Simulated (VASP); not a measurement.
# Rb2Na2TeSe (Pmmm) in VASP: single point with LDA

Aim: the single point of Rb2Na2TeSe with LDA.

All numbers are computed with VASP 6.6.1; they aren't measurements. Logs are shortened: lines on timing, memory, paths and dates and some standing lists are left out, and cuts for length are marked.

## (1) The cell of the first run

The structure is orthorhombic, space group Pmmm (No. 47). The conventional cell has a = 5.385 Å, b = 5.392 Å, c = 7.572 Å, α = 90.00°, β = 90.00°, γ = 90.00°. Na (site symmetry mm2) has 2 Se at 3.26 Å and 2 Te at 3.33 Å and 2 Na at 3.67 to 3.90 Å and 4 Rb at 3.81 Å within 4.3 Å. Within 4.2 Å of Rb (site symmetry mm2) lie 2 Se at 3.23 Å and 2 Te at 3.36 Å and 2 Rb at 3.54 to 4.03 Å and 4 Na at 3.81 Å. Within 4.4 Å of Te (site symmetry mmm) lie 4 Na at 3.33 Å and 4 Rb at 3.36 Å. Se (site symmetry mmm) has 4 Rb at 3.23 Å and 4 Na at 3.26 Å within 4.2 Å.

## (2) Single point, LDA

The input, INCAR:

```
  PREC = Accurate
  ENCUT = 520
  EDIFF = 1E-6
  ISMEAR = 0
  SIGMA = 0.01
  LREAL = False
  LASPH = True
  NELM = 80
  ALGO = Normal
  ISIF = 2
  LWAVE = False
  LCHARG = False
  GGA = CA
  NBANDS = 31
```

The input, KPOINTS:

```
Automatic mesh
0
Gamma
  4 4 4
```

The input, POSCAR:

```
Rb2Na2TeSe
1.0
    5.3849870735      0.0000000000      0.0000000000
    0.0000000000      5.3917825067      0.0000000000
    0.0000000000      0.0000000000      7.5718299806
Na Rb Te Se
2 2 1 1
Direct
    0.5000000000      0.0000000000      0.7575881043
    0.5000000000      0.0000000000      0.2424118957
    0.0000000000      0.5000000000      0.2338270953
    0.0000000000      0.5000000000      0.7661729047
    0.5000000000      0.5000000000      0.5000000000
    0.0000000000      0.0000000000      0.0000000000
```

Potentials or basis: VASP PAW LDA potentials, release 64 (Na_pv, Rb_sv, Te, Se).

On the command line:

```bash
> cat potpaw_LDA.64/Na_pv/POTCAR potpaw_LDA.64/Rb_sv/POTCAR potpaw_LDA.64/Te/POTCAR potpaw_LDA.64/Se/POTCAR > POTCAR
> mpirun -np 1 vasp_std > vasp.out
```

OUTCAR:

```text
PREC = Accurate
   ENCUT = 520
   EDIFF = 1E-6
   ISMEAR = 0
   LREAL = False
   LASPH = True
   NELM = 80
   ISIF = 2
   GGA = CA

 ion  position               nearest neighbor table
   1  0.500  0.000  0.758-   4 3.81   4 3.81   4 3.81   4 3.81
   2  0.500  0.000  0.242-   3 3.81   3 3.81   3 3.81   3 3.81
   3  0.000  0.500  0.234-   6 3.23   6 3.23   5 3.36   5 3.36   4 3.54   2 3.81   2 3.81   2 3.81
                             2 3.81   4 4.03
   4  0.000  0.500  0.766-   6 3.23   6 3.23   5 3.36   5 3.36   3 3.54   1 3.81   1 3.81   1 3.81
                             1 3.81   3 4.03
   5  0.500  0.500  0.500-   3 3.36   4 3.36   3 3.36   4 3.36
   6  0.000  0.000  0.000-   3 3.23   4 3.23   3 3.23   4 3.23

  LATTYP: Found a simple orthorhombic cell.
 ALAT       =     5.3849870735
 B/A-ratio  =     1.0012619219
 C/A-ratio  =     1.4060999362

  Lattice vectors:

 A1 = (   5.3849870735,   0.0000000000,   0.0000000000)
 A2 = (   0.0000000000,   5.3917825067,   0.0000000000)
 A3 = (   0.0000000000,   0.0000000000,   7.5718299806)

Analysis of symmetry for initial positions (statically):
=====================================================================
 Subroutine PRICEL returns:
 Original cell was already a primitive cell.

 Routine SETGRP: Setting up the symmetry group for a
 simple orthorhombic supercell.

 Subroutine GETGRP returns: Found  8 space group operations
 (whereof  8 operations were pure point group operations)
 out of a pool of  8 trial point group operations.

The static configuration has the point symmetry D_2h.

Analysis of symmetry for dynamics (positions and initial velocities):
=====================================================================
 Subroutine PRICEL returns:
 Original cell was already a primitive cell.

 Routine SETGRP: Setting up the symmetry group for a
 simple orthorhombic supercell.

 Subroutine GETGRP returns: Found  8 space group operations
 (whereof  8 operations were pure point group operations)
 out of a pool of  8 trial point group operations.

The dynamic configuration has the point symmetry D_2h.

 Subroutine INISYM returns: Found  8 space group operations
 (whereof  8 operations are pure point group operations),
 and found     1 'primitive' translations

----------------------------------------------------------------------------------------

                                     Primitive cell
[... 95 lines left out ...]
   LSORBIT =      F    spin-orbit coupling
   LASPH  =      T    aspherical Exc in radial PAW
   ENCUT  =  520.0 eV  38.22 Ry    6.18 a.u.  10.01 10.03 14.08*2*pi/ulx,y,z
   NELM   =     80;   NELMIN=  2; NELMDL= -5     # of ELM steps
   EDIFF  = 0.1E-05   stopping-criterion for ELM
   LREAL  =      F    real-space projection
   EDIFFG = 0.1E-04   stopping-criterion for IOM
   NSW    =      0    number of steps for IOM
   IBRION =     -1    ionic relax: 0-MD 1-quasi-New 2-CG
   NFREE  =      0    steps in history (QN), initial steepest desc. (CG)
   ISIF   =      2    stress and relaxation
   ISYM   =      2    0-nonsym 1-usesym 2-fastsym
   POTIM  = 0.5000    time-step for ionic-motion
   TEBEG  =    0.0;   TEEND  =   0.0 temperature during run
   PSTRESS=    0.0 pullay stress
   NELECT =      44.0000    total number of electrons
   NUPDOWN=      -1.0000    fix difference up-down
   EMIN   =  10.00;   EMAX   =-10.00  energy-range for DOS
   EFERMI =   0.00;   METHOD = LEGACY
   ISMEAR =     0;   SIGMA  =   0.01  broadening in eV -4-tet -1-fermi 0-gaus
   EFERMI_NEDOS =   21; number of points for ismear=-14 and -15
   IALGO  =     38    algorithm
   IMIX   =      4    mixing-type and parameters
     AMIX     =   0.40;   BMIX     =  1.00
     AMIX_MAG =   1.60;   BMIX_MAG =  1.00
  volume/ion in A,a.u.               =      36.64       247.27
  Fermi-wavevector in a.u.,A,eV,Ry     =   0.957605  1.809611 12.476644  0.917007
  Thomas-Fermi vector in A             =   2.086638
   LORBIT       =      0    0 simple, 1 ext, 2 COOP (PROOUT), +10 PAW based schemes
   GGA     = CA    functional components
   LHFCALC =     F    Hartree Fock is set to
   AEXX    =    0.0000 exact exchange contribution
   IVDW    =     0    specifies the selected vdW correction
   LEPSILON=     F    determine dielectric tensor
   LRPA    =     F    only Hartree local field effects (RPA)
 non-spin polarized calculation
 Gauss-broadening in eV      SIGMA  =   0.01
  energy-cutoff  :      520.00
  volume of cell :      219.85
 maximum number of plane-waves:      5968
   NGX = 21   NGY = 21   NGZ = 29

 number of electron      43.9999973 magnetization

 Free energy of the ion-electron system (eV)
  ---------------------------------------------------
  ext. energy  EPLUGINS =         0.00000000
  ---------------------------------------------------
  free energy    TOTEN  =       -18.48578504 eV

  energy without entropy =      -18.48578504  energy(sigma->0) =      -18.48578504

 E-fermi :   0.2300     XC(G=0):  -7.6712

 val. band max:        0.1776690801   @ k =   0.5000   0.5000   0.0000
 cond. band min:       1.4638292445   @ k =   0.0000   0.0000   0.0000
 fundamental gap:      1.2861601644
 Fermi energy:         0.2299604638

 k-point     1 :       0.0000    0.0000    0.0000
  band No.  band energies     occupation
      1     -25.6189      2.00000
      2     -25.5489      2.00000
      3     -23.4740      2.00000
      4     -23.4722      2.00000
      5     -23.4707      2.00000
      6     -23.4608      2.00000
[... 805 lines left out ...]
     30       6.2457      0.00000
     31       6.6911      0.00000

 [... further k-points ...]
[... 5 lines left out ...]
  --------------------------------------------------------------------------------------
  -------------------------------------------------------------------------------------
  Total        0.0910151      0.0216533      0.0293833      0.0000000      0.0000000      0.0000000
  in kB        0.6632944      0.1578035      0.2141376      0.0000000      0.0000000      0.0000000
  external PRESSURE =       0.3450785 kB  Pullay stress =       0.0000000 kB

 VOLUME and BASIS-vectors are now :
 -----------------------------------------------------------------------------
  energy-cutoff  :      520.00
  volume of cell :      219.85
      direct lattice vectors                 reciprocal lattice vectors
     5.384987073  0.000000000  0.000000000     0.185701467  0.000000000  0.000000000
     0.000000000  5.391782507  0.000000000     0.000000000  0.185467422  0.000000000
     0.000000000  0.000000000  7.571829981     0.000000000  0.000000000  0.132068470

 POSITION                                       TOTAL-FORCE (eV/Angst)
 -----------------------------------------------------------------------------------
      2.69249      0.00000      5.73633        -0.000000      0.000000     -0.003548
      2.69249      0.00000      1.83550        -0.000000      0.000000      0.003548
      0.00000      2.69589      1.77050        -0.000000      0.000000     -0.000548
      0.00000      2.69589      5.80133         0.000000      0.000000      0.000548
      2.69249      2.69589      3.78591        -0.000000      0.000000      0.000000
      0.00000      0.00000      0.00000        -0.000000      0.000000      0.000000
 -----------------------------------------------------------------------------------
    total drift:                               -0.000000      0.000000      0.000000

  FREE ENERGIE OF THE ION-ELECTRON SYSTEM (eV)
  ---------------------------------------------------
  free  energy   TOTEN  =       -18.4857850366 eV

  energy  without entropy=      -18.4857850366  energy(sigma->0) =      -18.48578504
```

OSZICAR:

```text
N       E                     dE             d eps       ncg     rms          rms(c)
DAV:   1     0.338421375516E+03    0.33842E+03   -0.19539E+04  1690   0.127E+03
DAV:   2     0.152449578624E+02   -0.32318E+03   -0.31007E+03  1910   0.307E+02
DAV:   3    -0.188744811025E+02   -0.34119E+02   -0.33879E+02  2443   0.997E+01
DAV:   4    -0.200783571250E+02   -0.12039E+01   -0.12004E+01  2448   0.189E+01
DAV:   5    -0.201281878678E+02   -0.49831E-01   -0.49816E-01  2469   0.252E+00    0.718E+00
DAV:   6    -0.186882332669E+02    0.14400E+01   -0.26293E+00  1907   0.516E+00    0.506E+00
DAV:   7    -0.184957078995E+02    0.19253E+00   -0.10983E+00  2425   0.320E+00    0.234E+00
DAV:   8    -0.184879497189E+02    0.77582E-02   -0.16476E-01  2079   0.154E+00    0.326E-01
DAV:   9    -0.184847041702E+02    0.32455E-02   -0.18958E-02  2218   0.544E-01    0.161E-01
DAV:  10    -0.184854329897E+02   -0.72882E-03   -0.44470E-03  2413   0.192E-01    0.899E-02
DAV:  11    -0.184857309852E+02   -0.29800E-03   -0.14121E-03  2416   0.143E-01    0.412E-02
DAV:  12    -0.184857777437E+02   -0.46758E-04   -0.22411E-04  2059   0.532E-02    0.234E-02
DAV:  13    -0.184857855382E+02   -0.77946E-05   -0.22401E-05  2229   0.181E-02    0.751E-03
DAV:  14    -0.184857850366E+02    0.50169E-06   -0.50437E-06  1974   0.806E-03
   1 F= -.18485785E+02 E0= -.18485785E+02  d E =-.117475E-15
```

It took 82 s on 1 thread of Intel Xeon 6975P-C (Granite Rapids), shared host; peak memory 0.34 GiB.

Results:

```yaml
Free_energy: -18.4858 eV
Pressure: 0.0 GPa
Largest_force: 0.004 eV/Å
Band_gap_on_the_k_mesh: 1.29 eV, indirect (least direct gap 1.56 eV)
```

Forces on the atoms (eV/Å):
```
Na   0.000  0.000 -0.004
Na   0.000  0.000  0.004
Rb   0.000  0.000 -0.001
Rb   0.000  0.000  0.001
Te   0.000  0.000  0.000
Se   0.000  0.000  0.000
```

Levels at points of the mesh, in eV from the valence-band top:
```tsv
k point	band 18	band 19	band 20	band 21	band 22	band 23	band 24	band 25	band 26	band 27
(0.00, 0.00, 0.00)	-0.59	-0.49	-0.46	-0.34	-0.27	1.29	2.69	3.99	5.43	5.95
(0.50, 0.00, 0.00)	-0.82	-0.79	-0.55	-0.45	-0.33	3.31	3.67	3.94	4.83	4.89
(0.00, 0.50, 0.00)	-0.86	-0.71	-0.65	-0.45	-0.19	3.14	3.19	4.32	4.34	4.61
(0.50, 0.50, 0.00)	-1.07	-0.79	-0.37	-0.31	0.00	2.78	2.82	3.01	5.48	5.48
(0.00, 0.00, 0.50)	-1.06	-0.58	-0.42	-0.38	-0.25	2.70	2.86	4.18	4.56	5.49
(0.50, 0.00, 0.50)	-1.18	-0.44	-0.38	-0.31	-0.27	2.86	4.02	4.03	4.21	4.86
(0.00, 0.50, 0.50)	-1.26	-0.64	-0.28	-0.27	-0.15	2.48	4.26	4.27	4.48	4.81
(0.50, 0.50, 0.50)	-1.36	-0.53	-0.49	-0.41	-0.34	3.20	3.24	4.02	4.57	5.36
```

Caveat: spin-orbit coupling is left out, which moves the levels of the heavy elements. A k mesh can miss the band edges.
